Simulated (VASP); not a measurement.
# CaSbCN (P1) in VASP: single point with PBEsol

Aim: the single point of CaSbCN with PBEsol.

All numbers are computed with VASP 6.6.1; they aren't measurements. Logs are shortened: lines on timing, memory, paths and dates and some standing lists are left out, and cuts for length are marked.

## (1) Starting point

The typed cell holds 12 atoms: a = 4.226 Å, b = 7.606 Å, c = 8.701 Å, α = 93.72°, β = 75.95°, γ = 90.00°.

The cell was built by a generator and needn't be a form met in nature.

## (2) Single point, PBEsol

INCAR

```
SYSTEM = CaSbCN
ALGO = Normal
EDIFF = 1E-6
ENCUT = 520
GGA = PS
ISIF = 2
ISMEAR = 0
KPAR = 4
LASPH = .True.
LCHARG = .True.
LREAL = .False.
LVHAR = .True.
LWAVE = .False.
NBANDS = 48
NELM = 60
PREC = Accurate
SIGMA = 0.02
```

KPOINTS

```
k-points
0
Gamma
  8 4 8
  0 0 0
```

POSCAR

```
CaSbCN
1.0
   -4.2255353984      0.0000000000      0.0000000000
    0.0000000000     -4.8792279995     -5.8351142868
   -2.1127676992     -6.0990349994      5.8351142868
Ca C N Sb
3 3 3 3
Direct
    0.0258935384      0.0511090664      0.9591127469
    0.6496262456      0.7177757330      0.6257794136
    0.3858112932      0.3844423997      0.2924460803
    0.3059381304      0.7928707192      0.3657034246
    0.9944443004      0.4595373859      0.0323700913
    0.6510624533      0.1262040525      0.6990367580
    0.2409309636      0.6760131797      0.4591894562
    0.9770506211      0.3426798464      0.1258561229
    0.5932338499      0.0093465131      0.7925227896
    0.3985851818      0.9800070347      0.2159943722
    0.0066050723      0.6466737014      0.8826610389
    0.7708184264      0.3133403681      0.5493277055
```

Potentials or basis: VASP PAW PBE potentials, release 64 (Ca_sv, C, N, Sb).

On the command line:

```
$ cat potpaw_PBE.64/Ca_sv/POTCAR potpaw_PBE.64/C/POTCAR potpaw_PBE.64/N/POTCAR potpaw_PBE.64/Sb/POTCAR > POTCAR
$ mpirun -np 4 vasp_std > vasp.out
```

OUTCAR:

```text
SYSTEM = CaSbCN
   EDIFF = 1E-6
   ENCUT = 520
   GGA = PS
   ISIF = 2
   ISMEAR = 0
   LASPH = .True.
   LREAL = .False.
   NELM = 60
   PREC = Accurate

 ion  position               nearest neighbor table
   1  0.026  0.051  0.959-  10 3.10  10 3.10  11 3.11
   2  0.650  0.718  0.626-  11 3.06  12 3.12  11 3.14
   3  0.386  0.384  0.292-  12 3.06  10 3.10  12 3.14
   4  0.306  0.793  0.366-   7 1.23  10 1.97
   5  0.994  0.460  0.032-   8 1.23  11 1.98
   6  0.651  0.126  0.699-   9 1.23  12 1.97
   7  0.241  0.676  0.459-   4 1.23
   8  0.977  0.343  0.126-   5 1.23
   9  0.593  0.009  0.793-   6 1.23
  10  0.399  0.980  0.216-   4 1.97   1 3.10   3 3.10   1 3.10
  11  0.007  0.647  0.883-   5 1.98   2 3.06   1 3.11   2 3.14
  12  0.771  0.313  0.549-   6 1.97   3 3.06   2 3.12   3 3.14

  LATTYP: Found a base centered monoclinic cell.
 ALAT       =    16.8815623286
 B/A-ratio  =     0.2503047595
 C/A-ratio  =     0.4505670267
 COS(beta)  =    -0.0668190381

  Lattice vectors:

 A1 = (   2.1127676992,  -6.0990349994,   5.8351142868)
 A2 = (  -2.1127676992,  -6.0990349994,   5.8351142868)
 A3 = (   0.0000000000,  -4.8792279995,  -5.8351142868)

Analysis of symmetry for initial positions (statically):
=====================================================================
 Subroutine PRICEL returns:
 Original cell was already a primitive cell.

 Routine SETGRP: Setting up the symmetry group for a
 base centered monoclinic supercell.

 Subroutine GETGRP returns: Found  1 space group operations
 (whereof  1 operations were pure point group operations)
 out of a pool of  4 trial point group operations.

The static configuration has the point symmetry C_1 .

Analysis of symmetry for dynamics (positions and initial velocities):
=====================================================================
 Subroutine PRICEL returns:
 Original cell was already a primitive cell.

 Routine SETGRP: Setting up the symmetry group for a
 base centered monoclinic supercell.

 Subroutine GETGRP returns: Found  1 space group operations
 (whereof  1 operations were pure point group operations)
 out of a pool of  4 trial point group operations.

The dynamic configuration has the point symmetry C_1 .

 Subroutine INISYM returns: Found  1 space group operations
 (whereof  1 operations are pure point group operations),
 and found     1 'primitive' translations

----------------------------------------------------------------------------------------

                                     Primitive cell

  volume of cell :     270.6853

  direct lattice vectors                    reciprocal lattice vectors
    -4.225535398  0.000000000  0.000000000    -0.236656401  0.045544546 -0.038083611
     0.000000000 -4.879228000 -5.835114287     0.000000000 -0.091089091 -0.095209027
    -2.112767699 -6.099034999  5.835114287     0.000000000 -0.091089091  0.076167222

  length of vectors
     4.225535398  7.606275344  8.701182334     0.243989588  0.131764872  0.118737813

  position of ions in fractional coordinates (direct lattice)
     0.025893538  0.051109066  0.959112747
     0.649626246  0.717775733  0.625779414
     0.385811293  0.384442400  0.292446080
     0.305938130  0.792870719  0.365703425
     0.994444300  0.459537386  0.032370091
     0.651062453  0.126204053  0.699036758
     0.240930964  0.676013180  0.459189456
     0.977050621  0.342679846  0.125856123
     0.593233850  0.009346513  0.792522790
     0.398585182  0.980007035  0.215994372
     0.006605072  0.646673701  0.882661039
     0.770818426  0.313340368  0.549327705

  ion indices of the primitive-cell ions
   primitive index   ion index
                 1           1
                 2           2
                 3           3
                 4           4
                 5           5
                 6           6
                 7           7
                 8           8
                 9           9
                10          10
                11          11
                12          12

----------------------------------------------------------------------------------------

 KPOINTS: k-points

Automatic generation of k-mesh.
 Grid dimensions read from file:
 generate k-points for:    8    4    8

 Generating k-lattice:

  Cartesian coordinates                     Fractional coordinates (reciprocal lattice)
    -0.029582050  0.005693068 -0.004760451     0.125000000  0.000000000  0.000000000
     0.000000000 -0.022772273 -0.023802257     0.000000000  0.250000000 -0.000000000
     0.000000000 -0.011386136  0.009520903     0.000000000 -0.000000000  0.125000000

  Length of vectors
     0.030498699  0.032941218  0.014842227

  Shift w.r.t. Gamma in fractional coordinates (k-lattice)
     0.000000000  0.000000000  0.000000000

 Subroutine IBZKPT returns following result:
 ===========================================

 Found    132 irreducible k-points:

 Following reciprocal coordinates:
            Coordinates               Weight
  0.000000  0.000000  0.000000      1.000000
  0.125000  0.000000  0.000000      2.000000
  0.125000  0.000000  0.125000      2.000000
  0.250000  0.000000  0.000000      2.000000
  0.250000  0.000000  0.250000      2.000000
  0.375000  0.000000 -0.000000      2.000000
[... 16 lines left out ...]
 -0.125000  0.250000 -0.000000      2.000000
 -0.125000 -0.250000 -0.125000      2.000000
 [... further k-points ...]
   k-points           NKPTS =    132   k-points in BZ     NKDIM =    132   number of bands    NBANDS=     48
   number of dos      NEDOS =    301   number of ions     NIONS =     12
   total plane-waves  NPLWV = 134400
   dimension x,y,z NGX =    32 NGY =   60 NGZ =   70
   dimension x,y,z NGXF=    64 NGYF=  120 NGZF=  140
   ions per type =               3   3   3   3
   NGX,Y,Z   is equivalent  to a cutoff of  12.59, 13.11, 13.37 a.u.
   NGXF,Y,Z  is equivalent  to a cutoff of  25.18, 26.23, 26.75 a.u.
 SYSTEM =  CaSbCN
   PREC   = accura    normal or accurate (medium, high low for compatibility)
   ISTART =      0    job   : 0-new  1-cont  2-samecut
   ICHARG =      2    charge: 1-file 2-atom 10-const
   ISPIN  =      1    spin polarized calculation?
   LNONCOLLINEAR =      F non collinear calculations
   LSORBIT =      F    spin-orbit coupling
   LASPH  =      T    aspherical Exc in radial PAW
   ENCUT  =  520.0 eV  38.22 Ry    6.18 a.u.   7.86 14.14 16.18*2*pi/ulx,y,z
   NELM   =     60;   NELMIN=  2; NELMDL= -5     # of ELM steps
   EDIFF  = 0.1E-05   stopping-criterion for ELM
   LREAL  =      F    real-space projection
   EDIFFG = 0.1E-04   stopping-criterion for IOM
   NSW    =      0    number of steps for IOM
   IBRION =     -1    ionic relax: 0-MD 1-quasi-New 2-CG
   NFREE  =      0    steps in history (QN), initial steepest desc. (CG)
   ISIF   =      2    stress and relaxation
   ISYM   =      2    0-nonsym 1-usesym 2-fastsym
   POTIM  = 0.5000    time-step for ionic-motion
   TEBEG  =    0.0;   TEEND  =   0.0 temperature during run
   PSTRESS=    0.0 pullay stress
   NELECT =      72.0000    total number of electrons
   NUPDOWN=      -1.0000    fix difference up-down
   EMIN   =  10.00;   EMAX   =-10.00  energy-range for DOS
   EFERMI =   0.00;   METHOD = LEGACY
   ISMEAR =     0;   SIGMA  =   0.02  broadening in eV -4-tet -1-fermi 0-gaus
   EFERMI_NEDOS =   21; number of points for ismear=-14 and -15
   IALGO  =     38    algorithm
   IMIX   =      4    mixing-type and parameters
     AMIX     =   0.40;   BMIX     =  1.00
     AMIX_MAG =   1.60;   BMIX_MAG =  1.00
  volume/ion in A,a.u.               =      22.56       152.22
  Fermi-wavevector in a.u.,A,eV,Ry     =   1.052844  1.989587 15.081797  1.108481
  Thomas-Fermi vector in A             =   2.187943
   LORBIT       =      0    0 simple, 1 ext, 2 COOP (PROOUT), +10 PAW based schemes
   GGA     = PS    functional components
   LHFCALC =     F    Hartree Fock is set to
   AEXX    =    0.0000 exact exchange contribution
   IVDW    =     0    specifies the selected vdW correction
   LEPSILON=     F    determine dielectric tensor
   LRPA    =     F    only Hartree local field effects (RPA)
 non-spin polarized calculation
 Gauss-broadening in eV      SIGMA  =   0.02
  energy-cutoff  :      520.00
  volume of cell :      270.69
 maximum number of plane-waves:      7312
   NGX = 15   NGY = 29   NGZ = 33

 number of electron      72.0000001 magnetization

 Free energy of the ion-electron system (eV)
  ---------------------------------------------------
  ext. energy  EPLUGINS =         0.00000000
  ---------------------------------------------------
  free energy    TOTEN  =       -75.05525530 eV

  energy without entropy =      -75.05525530  energy(sigma->0) =      -75.05525530

 E-fermi :   4.3855     XC(G=0):  -8.7602

 val. band max:        4.2792131467   @ k =   0.0000   0.5000   0.5000
 cond. band min:       4.5066929446   @ k =   0.0000   0.0000   0.0000
 fundamental gap:      0.2274797979
 Fermi energy:         4.3854984231

 k-point     1 :       0.0000    0.0000    0.0000
  band No.  band energies     occupation
      1     -37.5405      2.00000
      2     -37.5350      2.00000
      3     -37.5319      2.00000
      4     -18.7348      2.00000
      5     -18.7311      2.00000
      6     -18.6994      2.00000
[... 40 lines left out ...]
     47       7.3728      0.00000
     48       7.4169      0.00000

 k-point     2 :       0.1250    0.0000    0.0000
  band No.  band energies     occupation
      1     -37.5400      2.00000
      2     -37.5347      2.00000
      3     -37.5316      2.00000
      4     -18.7385      2.00000
      5     -18.7276      2.00000
      6     -18.6981      2.00000
[... 40 lines left out ...]
     47       7.2317      0.00000
     48       7.3109      0.00000

 k-point     3 :       0.1250    0.0000    0.1250
  band No.  band energies     occupation
      1     -37.5400      2.00000
      2     -37.5347      2.00000
      3     -37.5316      2.00000
      4     -18.7385      2.00000
      5     -18.7276      2.00000
      6     -18.6981      2.00000
[... 40 lines left out ...]
     47       7.2368      0.00000
     48       7.3317      0.00000

 k-point     4 :       0.2500    0.0000    0.0000
  band No.  band energies     occupation
      1     -37.5390      2.00000
      2     -37.5339      2.00000
      3     -37.5309      2.00000
      4     -18.7443      2.00000
      5     -18.7334      2.00000
      6     -18.7025      2.00000
[... 958 lines left out ...]
     47       7.2914      0.00000
     48       7.4540      0.00000

 k-point    23 :      -0.1250    0.2500   -0.0000
  band No.  band energies     occupation
      1     -37.5400      2.00000
      2     -37.5349      2.00000
      3     -37.5314      2.00000
      4     -18.7538      2.00000
      5     -18.7087      2.00000
      6     -18.6972      2.00000
[... 40 lines left out ...]
     47       7.0903      0.00000
     48       7.2469      0.00000

 k-point    24 :      -0.1250   -0.2500   -0.1250
  band No.  band energies     occupation
      1     -37.5400      2.00000
      2     -37.5349      2.00000
      3     -37.5314      2.00000
      4     -18.7538      2.00000
      5     -18.7088      2.00000
      6     -18.6971      2.00000
[... 40 lines left out ...]
     47       7.0827      0.00000
     48       7.2710      0.00000

 [... further k-points ...]

------------------------ aborting loop because EDIFF is reached ----------------------------------------

  FORCE on cell =-STRESS in cart. coord.  units (eV):
  Direction    XX          YY          ZZ          XY          YZ          ZX
  --------------------------------------------------------------------------------------
  -------------------------------------------------------------------------------------
  Total        0.0890448      0.2149412      0.2785236     -0.0027253     -0.1662956      0.1371459
  in kB        0.5270529      1.2722294      1.6485720     -0.0161311     -0.9842979      0.8117617
  external PRESSURE =       1.1492848 kB  Pullay stress =       0.0000000 kB

 VOLUME and BASIS-vectors are now :
 -----------------------------------------------------------------------------
  energy-cutoff  :      520.00
  volume of cell :      270.69
      direct lattice vectors                 reciprocal lattice vectors
    -4.225535398  0.000000000  0.000000000    -0.236656401  0.045544546 -0.038083611
     0.000000000 -4.879228000 -5.835114287     0.000000000 -0.091089091 -0.095209027
    -2.112767699 -6.099034999  5.835114287     0.000000000 -0.091089091  0.076167222

 POSITION                                       TOTAL-FORCE (eV/Angst)
 -----------------------------------------------------------------------------------
     -2.13580     -6.09903      5.29831         0.008125     -0.006131     -0.014998
     -4.06715     -7.31884     -0.53681        -0.000947      0.033514     -0.021010
     -2.24813     -3.65942     -0.53681        -0.008461      0.008151     -0.038928
     -2.06540     -6.09903     -2.49257         0.006474      0.008813      0.158482
     -4.27045     -2.43961     -2.49257        -0.018147      0.032039      0.184676
     -4.22799     -4.87923      3.34254        -0.009668      0.056051     -0.039108
     -1.98822     -6.09903     -1.26519         0.004849      0.002328      0.070041
     -4.39447     -2.43961     -1.26519         0.036465     -0.009551     -0.308985
     -4.18115     -4.87923      4.56992         0.007051     -0.009564      0.141333
     -2.14058     -6.09903     -4.45810        -0.011230     -0.008484     -0.198841
     -1.89277     -8.53865      1.37701        -0.011474     -0.056881      0.158255
     -4.41772     -4.87923      1.37701        -0.003038     -0.050285     -0.090917
 -----------------------------------------------------------------------------------
    total drift:                               -0.000342      0.000368      0.002684

  FREE ENERGIE OF THE ION-ELECTRON SYSTEM (eV)
  ---------------------------------------------------
  free  energy   TOTEN  =       -75.0552552996 eV

  energy  without entropy=      -75.0552552996  energy(sigma->0) =      -75.05525530
```

It took 7.1 min on 4 MPI ranks of Intel Xeon 6975P-C (Granite Rapids), shared host; peak memory 1.4 GiB.

What came out:

| Quantity | Value |
| --- | --- |
| Free energy | -75.0553 eV |
| Pressure | 0.1 GPa |
| Largest force | 0.311 eV/Å |
| Band gap on the k mesh | 0.23 eV, indirect (least direct gap 0.72 eV) |

Forces on the atoms (eV/Å):
```
Ca   0.008 -0.006 -0.015
Ca  -0.001  0.034 -0.021
Ca  -0.008  0.008 -0.039
C    0.006  0.009  0.158
C   -0.018  0.032  0.185
C   -0.010  0.056 -0.039
N    0.005  0.002  0.070
N    0.036 -0.010 -0.309
N    0.007 -0.010  0.141
Sb  -0.011 -0.008 -0.199
Sb  -0.011 -0.057  0.158
Sb  -0.003 -0.050 -0.091
```

Stress tensor (GPa, compression positive):
```
 0.05  0.00  0.08
 0.00  0.13 -0.10
 0.08 -0.10  0.16
```

Levels at points of the mesh, in eV from the valence-band top:
```
           k point  band 34  band 35  band 36  band 37  band 38  band 39
(0.00, 0.00, 0.00)    -1.02    -0.80    -0.79     0.23     0.25     0.74
(0.50, 0.00, 0.00)    -1.83    -1.46    -0.92     0.57     0.61     0.75
(0.50, 0.00, 0.50)    -1.82    -1.50    -0.90     0.57     0.63     0.73
(0.00, 0.50, 0.00)    -1.19    -0.68    -0.68     0.31     1.02     1.05
(0.50, 0.50, 0.00)    -1.71    -1.44    -1.14     0.32     0.38     0.41
(0.50, 0.50, 0.50)    -1.73    -1.37    -1.19     0.33     0.36     0.42
(0.00, 0.00, 0.50)    -0.95    -0.92    -0.85     0.60     0.99     1.02
(0.00, 0.50, 0.50)    -1.16    -0.14     0.00     0.73     0.80     0.92
```

Caveat: the standard files for N, O and F lose accuracy on very short bonds; the PAW data sets were made with another functional, which shifts forces and pressure a little; spin-orbit coupling is left out, which moves the levels of the heavy elements.
